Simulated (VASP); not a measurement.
# NaB3 with revPBE + D3: from relaxation to properties, part 2 of 6

Wanted: the relaxed cell of NaB3 and its properties. The cell is generated by rule, not measured, and may not be a known phase.

VASP 6.6.1; revPBE with D3; plane waves and PAW (Na_pv, B); invented cell.

Still holding for the runs below: The k-mesh is coarse for a metal.

So far. Step 2 (Rough relaxation of the start cell): It ends with a largest force of 0.035 eV/Å and a pressure of -0.19 GPa.

**3. Relaxing cell and atoms (revPBE + D3)**

Properties are meant for the cell that this level of theory prefers, so cell and atoms are relaxed first (ISIF = 3) until forces and stress are small; EDIFFG sets the threshold.

INCAR

```
SYSTEM = NaB3
PREC = Accurate
ENCUT = 420
EDIFF = 1E-06
NELM = 100
ISMEAR = 0
SIGMA = 0.05
LREAL = .FALSE.
ALGO = Normal
GGA = RE
IVDW = 11
NBANDS = 14
LORBIT = 11
LWAVE = .FALSE.
LCHARG = .FALSE.
KPAR = 2
IBRION = 2
NSW = 60
ISIF = 3
EDIFFG = -0.01
```

POSCAR

```
NaB3
1.0
    3.4339332700      0.0000000000      0.0000000000
   -1.7169666300      2.9738734400      0.0000000000
    0.0000000000      0.0000000000      4.9244859100
Na B
1 3
Direct
    0.0000000000      0.0000000000      0.5000000000
    0.8332158580      0.1667841420      0.0000000000
    0.8332158580      0.6664317170      0.0000000000
    0.3335682830      0.1667841420      0.0000000000
```

KPOINTS

```
Automatic mesh
0
Gamma
8 8 5
0 0 0
```

The projector-augmented-wave data sets are Na_pv and B (PBE family, release 64).

The cell reached was symmetrised within 0.01 Å before this step, which raises the operations from 6 to 12, which the run then keeps.

Run with:

```sh
$ mpirun -np 2 vasp_std
```

Log:

```text
[banner, memory and clock lines left out]
running    2 mpi-ranks, on    1 nodes
 distrk:  each k-point on    1 cores,    2 groups
 distr:  one band on    1 cores,    1 groups

 POSCAR found type information on POSCAR NaB
 POSCAR found :  2 types and       4 ions
 [... a notice as in an earlier step ...]

 LDA part: xc-table for (Slater+PW92), standard interpolation
 POSCAR, INCAR and KPOINTS ok, starting setup
 FFT: planning ... GRIDC
 FFT: planning ... GRID_SOFT
 FFT: planning ... GRID
 WAVECAR not read
 entering main loop
       N       E                     dE             d eps       ncg     rms          rms(c)
DAV:   1     0.667799438686E+02    0.66780E+02   -0.70661E+03   840   0.997E+02
DAV:   2    -0.170219772017E+02   -0.83802E+02   -0.75394E+02   900   0.249E+02
DAV:   3    -0.215353665297E+02   -0.45134E+01   -0.43952E+01  1122   0.570E+01
DAV:   4    -0.216048958806E+02   -0.69529E-01   -0.69475E-01   906   0.705E+00
DAV:   5    -0.216060772522E+02   -0.11814E-02   -0.11813E-02  1142   0.922E-01    0.589E+00
DAV:   6    -0.194090459957E+02    0.21970E+01   -0.13687E+00  1056   0.762E+00    0.304E+00
DAV:   7    -0.187107187284E+02    0.69833E+00   -0.15968E+00  1100   0.728E+00    0.759E-01
DAV:   8    -0.187182069468E+02   -0.74882E-02   -0.10148E-01   900   0.205E+00    0.290E-01
DAV:   9    -0.187198435056E+02   -0.16366E-02   -0.65457E-03   960   0.622E-01    0.887E-02
DAV:  10    -0.187200991867E+02   -0.25568E-03   -0.56409E-04  1038   0.239E-01    0.455E-02
DAV:  11    -0.187202839034E+02   -0.18472E-03   -0.23117E-04   924   0.105E-01    0.853E-03
DAV:  12    -0.187203033229E+02   -0.19420E-04   -0.54255E-05   930   0.478E-02    0.310E-03
DAV:  13    -0.187203037930E+02   -0.47015E-06   -0.18874E-06  1032   0.104E-02
   1 F= -.19391117E+02 E0= -.19390642E+02  d E =-.193911E+02
 curvature:   0.00 expect dE= 0.000E+00 dE for cont linesearch  0.000E+00
 trial: gam= 0.00000 g(F)=  0.397E-03 g(S)=  0.360E-02 ort = 0.000E+00 (trialstep = 0.100E+01)
 search vector abs. value=  0.399E-02
 bond charge predicted
       N       E                     dE             d eps       ncg     rms          rms(c)
DAV:   1    -0.187256699247E+02   -0.53666E-02   -0.15131E-01   942   0.412E+00    0.357E-01
DAV:   2    -0.187235080260E+02    0.21619E-02   -0.41986E-03  1086   0.776E-01    0.200E-01
DAV:   3    -0.187225510727E+02    0.95695E-03   -0.17334E-03  1242   0.483E-01    0.284E-02
DAV:   4    -0.187225217627E+02    0.29310E-04   -0.11667E-04   972   0.142E-01    0.126E-02
DAV:   5    -0.187225178683E+02    0.38944E-05   -0.47463E-06  1062   0.198E-02    0.233E-03
DAV:   6    -0.187225178897E+02   -0.21372E-07   -0.47397E-07   552   0.543E-03
   2 F= -.19392271E+02 E0= -.19391880E+02  d E =-.115482E-02
[...]
3 F= -.19392521E+02 E0= -.19392108E+02  d E =-.140432E-02
[...]
4 F= -.19392699E+02 E0= -.19392307E+02  d E =-.177664E-03
[...]
5 F= -.19392700E+02 E0= -.19392310E+02  d E =-.178597E-03
 curvature:  -0.54 expect dE=-0.837E-04 dE for cont linesearch -0.113E-05
 trial: gam= 0.35616 g(F)=  0.818E-04 g(S)=  0.746E-04 ort = 0.286E-04 (trialstep = 0.949E+00)
 search vector abs. value=  0.226E-03
 bond charge predicted
       N       E                     dE             d eps       ncg     rms          rms(c)
DAV:   1    -0.187206281020E+02    0.71287E-03   -0.97433E-03  1014   0.132E+00    0.104E-01
DAV:   2    -0.187204394677E+02    0.18863E-03   -0.34319E-04  1026   0.226E-01    0.544E-02
DAV:   3    -0.187203717092E+02    0.67758E-04   -0.12699E-04  1092   0.134E-01    0.635E-03
DAV:   4    -0.187203696407E+02    0.20685E-05   -0.67280E-06   942   0.300E-02    0.358E-03
DAV:   5    -0.187203693460E+02    0.29470E-06   -0.36388E-07   522   0.737E-03
   6 F= -.19392757E+02 E0= -.19392378E+02  d E =-.577241E-04
 trial-energy change:   -0.000058  1 .order   -0.000058   -0.000158    0.000042
 step:   0.7511(harm=  0.7511)  dis= 0.00051  next Energy=   -19.392762 (dE=-0.625E-04)
 reached required accuracy - stopping structural energy minimisation
```

The job ended after 15 s (2 MPI ranks of Intel Xeon 6975P-C (Granite Rapids), shared host; peak memory 0.31 GiB).

OUTCAR, selected parts (step 3):

```text
  LATTYP: Found a hexagonal cell.
 ALAT       =     3.4339332700
 C/A-ratio  =     1.4340656975

 Subroutine GETGRP returns: Found 12 space group operations
 (whereof 12 operations were pure point group operations)

The static configuration has the point symmetry D_3h.

 Found     30 irreducible k-points:

   k-points           NKPTS =     30   k-points in BZ     NKDIM =     30   number of bands    NBANDS=     14

   dimension x,y,z NGX =    24 NGY =   24 NGZ =   36
   dimension x,y,z NGXF=    48 NGYF=   48 NGZF=   72

   ENCUT  =  420.0 eV  30.87 Ry    5.56 a.u.   5.74  5.74  8.23*2*pi/ulx,y,z

   NELECT =      16.0000    total number of electrons

 Edisp (eV)   -0.67136

 E-fermi :   3.0709

 k-point     1 :       0.0000    0.0000    0.0000
  band No.  band energies     occupation
    ...
      4      -9.3039      2.00000
      5      -2.9806      2.00000
      6      -1.5020      2.00000
      7       2.5002      2.00000
      8       2.5002      2.00000
      9       3.2250      0.00001
     10       7.4608      0.00000
     11       7.4608      0.00000
     12      10.3598      0.00000
     13      10.3598      0.00000
    ...

 k-point     2 :       0.1250    0.0000    0.0000
  band No.  band energies     occupation
    ...
      4      -9.1213      2.00000
      5      -3.2219      2.00000
      6      -1.2749      2.00000
      7       1.7233      2.00000
      8       2.3565      2.00000
      9       3.5028      0.00000
     10       7.8686      0.00000
     11       8.1899      0.00000
     12       9.1098      0.00000
     13      10.1141      0.00000
    ...

 Edisp (eV)   -0.67239

  Total       0.01311     0.01311     0.00873     0.00000     0.00000     0.00000
  in kB       0.41803     0.41803     0.27817     0.00000     0.00000     0.00000
  external pressure =        0.37 kB  Pullay stress =        0.00 kB

  energy-cutoff  :      420.00
  volume of cell :       50.26
      direct lattice vectors                 reciprocal lattice vectors
     3.442279249  0.000000000  0.000000000     0.290505194  0.167723252  0.000000000
    -1.721139619  2.981101270 -0.000000000    -0.000000000  0.335446504  0.000000000
     0.000000000 -0.000000000  4.898007592    -0.000000000  0.000000000  0.204164649

 POSITION                                       TOTAL-FORCE (eV/Angst)
 -----------------------------------------------------------------------------------
      1.72114      2.98110      2.44900        -0.000000      0.000000     -0.000000
      2.57977      0.49797      0.00000         0.007050     -0.004071      0.000000
      1.72114      1.98516      4.89801         0.000000      0.008141     -0.000000
      0.86251      0.49797     -0.00000        -0.007050     -0.004071      0.000000
 -----------------------------------------------------------------------------------
    total drift:                                0.000000     -0.000000     -0.000000

  FREE ENERGIE OF THE ION-ELECTRON SYSTEM (eV)
  ---------------------------------------------------
  free  energy   TOTEN  =       -19.3927572297 eV

  energy  without entropy=      -19.3919984189  energy(sigma->0) =      -19.39237782

 total charge
# of ion       s       p       d       tot
------------------------------------------
    1        0.072   5.994   0.000   6.066
    2        0.705   1.243   0.000   1.948
    3        0.705   1.243   0.000   1.948
    4        0.705   1.243   0.000   1.948
--------------------------------------------------
tot          2.188   9.724   0.000  11.911

[... 1 part as in an earlier step ...]

[... 7 further parts left out ...]
```

The run keeps the 12 symmetry operations of its start, so it cannot find a distortion of lower symmetry.

Relaxation path:

```tsv
step	energy less that of the first step (eV)	largest force (eV/Å)	pressure (GPa)	volume (Å³)
1	0.0000	0.0524	0.45	50.29
2	-0.0012	0.0568	-0.49	50.55
3	-0.0014	0.0257	-0.21	50.47
4	-0.0016	0.0224	-0.13	50.38
5	-0.0016	0.0238	-0.14	50.37
6	-0.0016	0.0081	0.04	50.26
```

```tsv
conventional cell, symmetrised	before	after	change
a (Å)	3.434	3.442	+0.2 %
b (Å)	3.434	3.442	+0.2 %
c (Å)	4.924	4.898	-0.5 %
volume (Å³/atom)	12.57	12.57	-0.1 %
```

Final coordinates:

```
Na B
1.0
     3.44228    0.00000    0.00000
    -1.72114    2.98110    0.00000
     0.00000    0.00000    4.89801
Na B
1 3
Cartesian
  0.0000 0.0000 2.4490
  2.5798 0.4980 0.0000
  1.7211 1.9852 0.0000
  0.8625 0.4980 0.0000
```

Numbers from this step:

```yaml
irreducible_k_points: 30
symmetry_operations: 12
free_energy_toten: -19.39 eV
energy_at_zero_smearing: -19.39 eV
fermi_energy: 3.071 eV
pressure: 0.03714 GPa
scf_cycles_over_all_ionic_steps: 36
```

It ends with a largest force of 0.008 eV/Å and a pressure of 0.04 GPa.

**4. Single point with fields (revPBE + D3)**

The relaxed cell gets a fresh self-consistent run, on a basis set for its own volume, to fix the density and to check the remaining stress.

INCAR, as its differences from that of step 3:

```diff
@@ -14,7 +14,5 @@
 LWAVE = .FALSE.
-LCHARG = .FALSE.
-KPAR = 2
-IBRION = 2
-NSW = 60
-ISIF = 3
-EDIFFG = -0.01
+LCHARG = .TRUE.
+ISIF = 2
+LELF = .TRUE.
+LVHAR = .TRUE.
```

POSCAR

```
NaB3
1.0
    3.4422792487      0.0000000000      0.0000000000
   -1.7211396193      2.9811012695      0.0000000000
    0.0000000000      0.0000000000      4.8980075923
Na B
1 3
Direct
    0.0000000000      0.0000000000      0.5000000000
    0.8329582268      0.1670417732      0.0000000000
    0.8329582268      0.6659164546      0.0000000000
    0.3340835454      0.1670417732      0.0000000000
```

KPOINTS is that of step 3.

Run with:

```sh
$ mpirun -np 2 vasp_std
```

Log:

```text
[banner, memory and clock lines left out]
running    2 mpi-ranks, on    1 nodes
 distrk:  each k-point on    2 cores,    1 groups
 distr:  one band on    1 cores,    2 groups

 POSCAR found type information on POSCAR NaB
 POSCAR found :  2 types and       4 ions
 [... a notice as in an earlier step ...]

 LDA part: xc-table for (Slater+PW92), standard interpolation
 POSCAR, INCAR and KPOINTS ok, starting setup
 FFT: planning ... GRIDC
 FFT: planning ... GRID_SOFT
 FFT: planning ... GRID
 WAVECAR not read
 entering main loop
       N       E                     dE             d eps       ncg     rms          rms(c)
DAV:   1     0.655537572038E+02    0.65554E+02   -0.69286E+03   840   0.967E+02
DAV:   2    -0.173677378513E+02   -0.82921E+02   -0.75927E+02   938   0.250E+02
DAV:   3    -0.214709900103E+02   -0.41033E+01   -0.39733E+01  1062   0.538E+01
DAV:   4    -0.215318300705E+02   -0.60840E-01   -0.60760E-01   948   0.678E+00
DAV:   5    -0.215328978220E+02   -0.10678E-02   -0.10677E-02  1092   0.875E-01    0.583E+00
DAV:   6    -0.193890597762E+02    0.21438E+01   -0.13461E+00  1044   0.757E+00    0.301E+00
DAV:   7    -0.187109089961E+02    0.67815E+00   -0.15674E+00  1100   0.724E+00    0.751E-01
DAV:   8    -0.187180881828E+02   -0.71792E-02   -0.94109E-02   906   0.201E+00    0.283E-01
DAV:   9    -0.187198532746E+02   -0.17651E-02   -0.63881E-03   954   0.613E-01    0.900E-02
DAV:  10    -0.187201127767E+02   -0.25950E-03   -0.46365E-04  1014   0.226E-01    0.410E-02
DAV:  11    -0.187202959778E+02   -0.18320E-03   -0.23432E-04   918   0.104E-01    0.819E-03
DAV:  12    -0.187203125000E+02   -0.16522E-04   -0.33946E-05   960   0.421E-02    0.240E-03
DAV:  13    -0.187203134659E+02   -0.96596E-06   -0.10596E-06   882   0.842E-03
   1 F= -.19392701E+02 E0= -.19392323E+02  d E =-.756860E-03
```

Elapsed: 9 s, on 2 MPI ranks; peak memory 0.26 GiB.

From OUTCAR (step 4):

```text
  LATTYP: Found a hexagonal cell.
 ALAT       =     3.4422792487
 C/A-ratio  =     1.4228966445

The static configuration has the point symmetry D_3h.

 Found     30 irreducible k-points:

   ENCUT  =  420.0 eV  30.87 Ry    5.56 a.u.   5.75  5.75  8.18*2*pi/ulx,y,z

   NELECT =      16.0000    total number of electrons

 E-fermi :   3.0705

 k-point     1 :       0.0000    0.0000    0.0000
  band No.  band energies     occupation
    ...
      4      -9.3042      2.00000
      5      -2.9810      2.00000
      6      -1.5022      2.00000
      7       2.4998      2.00000
      8       2.4998      2.00000
      9       3.2240      0.00001
     10       7.4605      0.00000
     11       7.4605      0.00000
     12      10.3596      0.00000
     13      10.3596      0.00000
    ...

 k-point     2 :       0.1250    0.0000    0.0000
  band No.  band energies     occupation
    ...
      4      -9.1217      2.00000
      5      -3.2222      2.00000
      6      -1.2751      2.00000
      7       1.7229      2.00000
      8       2.3561      2.00000
      9       3.5019      0.00000
     10       7.8683      0.00000
     11       8.1896      0.00000
     12       9.1095      0.00000
     13      10.1139      0.00000
    ...

 Edisp (eV)   -0.67239

  Total       0.01031     0.01031     0.00375     0.00000     0.00000    -0.00000
  in kB       0.32870     0.32870     0.11947     0.00000     0.00000    -0.00000
  external pressure =        0.26 kB  Pullay stress =        0.00 kB

  energy-cutoff  :      420.00
  volume of cell :       50.26
      direct lattice vectors                 reciprocal lattice vectors
     3.442279249  0.000000000  0.000000000     0.290505194  0.167723252  0.000000000
    -1.721139619  2.981101269  0.000000000     0.000000000  0.335446504  0.000000000
     0.000000000  0.000000000  4.898007592     0.000000000  0.000000000  0.204164649

 POSITION                                       TOTAL-FORCE (eV/Angst)
 -----------------------------------------------------------------------------------
      0.00000      0.00000      2.44900         0.000000      0.000000      0.000000
      2.57977      0.49797      0.00000         0.006973     -0.004026      0.000000
      1.72114      1.98516      0.00000         0.000000      0.008052     -0.000000
      0.86251      0.49797      0.00000        -0.006973     -0.004026      0.000000
 -----------------------------------------------------------------------------------
    total drift:                                0.000000     -0.000000     -0.000000

  FREE ENERGIE OF THE ION-ELECTRON SYSTEM (eV)
  ---------------------------------------------------
  free  energy   TOTEN  =       -19.3927013496 eV

  energy  without entropy=      -19.3919444894  energy(sigma->0) =      -19.39232292

[... 5 parts as in an earlier step ...]

[... 6 further parts left out ...]
```

This step gave:

```
SCF cycles : 13
pressure   : 0.02590 GPa
```

Valence electrons inside each PAW sphere by angular momentum. Sphere charges, by row:

```tsv
atom	s (e)	p (e)	d (e)	tot (e)
Na1	0.072	5.994	0	6.066
B2	0.705	1.243	0	1.948
B3	0.705	1.243	0	1.948
B4	0.705	1.243	0	1.948
```

Valence density in the ab plane at fractional z = 0.000, with atoms of B within 0.2 Å of it. It is the smooth field of the valence electrons, not physical close to the nuclei.

Ten even steps from '0' (0.11 e/Å³) to '9' (0.87 e/Å³), each cell a mean:
```
99975433468999
98743212357999
97421001358988
85210001368547
64100002577458
53100124798898
53212347899998
65334679999998
87667899999998
98887679999767
99984489998448
99986788898679
99998766688999
```
Columns run along a (3.4 Å), rows up along b (3.4 Å). Atoms in or near the plane, at fractional coordinates: B at (0.83, 0.17), B at (0.83, 0.67), B at (0.33, 0.17).

ELF in the ab plane at fractional z = 0.000, with atoms of B within 0.2 Å of it. It is the smooth field of the valence electrons, not physical close to the nuclei.

Values, 13 rows by 14 columns, each cell a mean:
```
0.75 0.81 0.83 0.79 0.73 0.69 0.68 0.69 0.72 0.75 0.80 0.83 0.79 0.73
0.74 0.84 0.84 0.76 0.60 0.47 0.43 0.52 0.66 0.79 0.85 0.81 0.69 0.62
0.67 0.80 0.75 0.55 0.30 0.18 0.19 0.39 0.63 0.78 0.76 0.54 0.30 0.34
0.65 0.72 0.58 0.28 0.09 0.06 0.13 0.42 0.66 0.72 0.49 0.12 0.03 0.23
0.72 0.67 0.44 0.16 0.06 0.09 0.24 0.56 0.72 0.66 0.29 0.03 0.11 0.44
0.79 0.65 0.42 0.22 0.19 0.31 0.53 0.76 0.80 0.69 0.40 0.32 0.54 0.76
0.79 0.68 0.54 0.45 0.48 0.60 0.74 0.84 0.84 0.76 0.65 0.69 0.81 0.85
0.75 0.72 0.71 0.70 0.70 0.72 0.77 0.82 0.82 0.77 0.75 0.80 0.82 0.80
0.67 0.79 0.83 0.79 0.65 0.51 0.52 0.67 0.74 0.75 0.73 0.65 0.54 0.51
0.66 0.83 0.84 0.67 0.31 0.13 0.23 0.60 0.75 0.76 0.60 0.28 0.13 0.25
0.72 0.81 0.73 0.36 0.05 0.05 0.31 0.73 0.82 0.74 0.35 0.04 0.05 0.30
0.74 0.74 0.61 0.28 0.14 0.30 0.63 0.84 0.84 0.68 0.31 0.14 0.28 0.56
0.73 0.73 0.68 0.56 0.53 0.65 0.78 0.83 0.79 0.68 0.54 0.55 0.65 0.71
```
Columns run along a (3.4 Å), rows up along b (3.4 Å). Atoms in or near the plane, at fractional coordinates: B at (0.83, 0.17), B at (0.83, 0.67), B at (0.33, 0.17).

Electrostatic potential energy in the ab plane at fractional z = 0.000, with atoms of B within 0.2 Å of it. With pseudopotentials it is smooth inside the atoms' cores, unlike the true potential.

Ten even steps from '_' (-30 eV) to '@' (6 eV), each cell a mean:
```
++++++==++##%%%%##++====++++
::++####%%@@@@%%%%##**==....
__++##%%@@@@@@@@%%##--__::..
..**%%@@@@@@@@@@%%==..**@@--
==%%@@@@@@@@@@%%**..::@@##..
##%%@@@@@@@@@@%%++____..__--
##%%%%@@@@%%####++::....==**
++##%%%%##++====++++++++==--
..++##++::______==**++..____
__++++..--**--__==++..--**--
..++::..@@@@::..++::..@@@@::
++++__::**--..++++__::**--..
**++..____::++##++..____..==
```
Columns run along a (3.4 Å; values clipped at the 3rd and 97th percentile), rows up along b (3.4 Å). Atoms in or near the plane, at fractional coordinates: B at (0.83, 0.17), B at (0.83, 0.67), B at (0.33, 0.17).

In this run the pressure is 0.03 GPa, small enough to go on.

[end of part 2 of 6]

[Lines on the potential files, build, host, timing and source positions are cut from VASP's logs without a mark.]

[Logs are printed without paths, hosts, clocks, repeated set-up lines and the standing remarks that a program may print on its own settings, such as how far it seeks lower states.]

[Hosts, paths, dates, database ids (printed as entryN), source tags and the programs' standing remarks are cut or masked in the printed files.]

[A measured line is paired with the nearest computed mode of its activity, which favours agreement.]

[In band tables of VASP the shares of atoms and orbitals are scaled to a sum of 1 inside the atoms' spheres.]
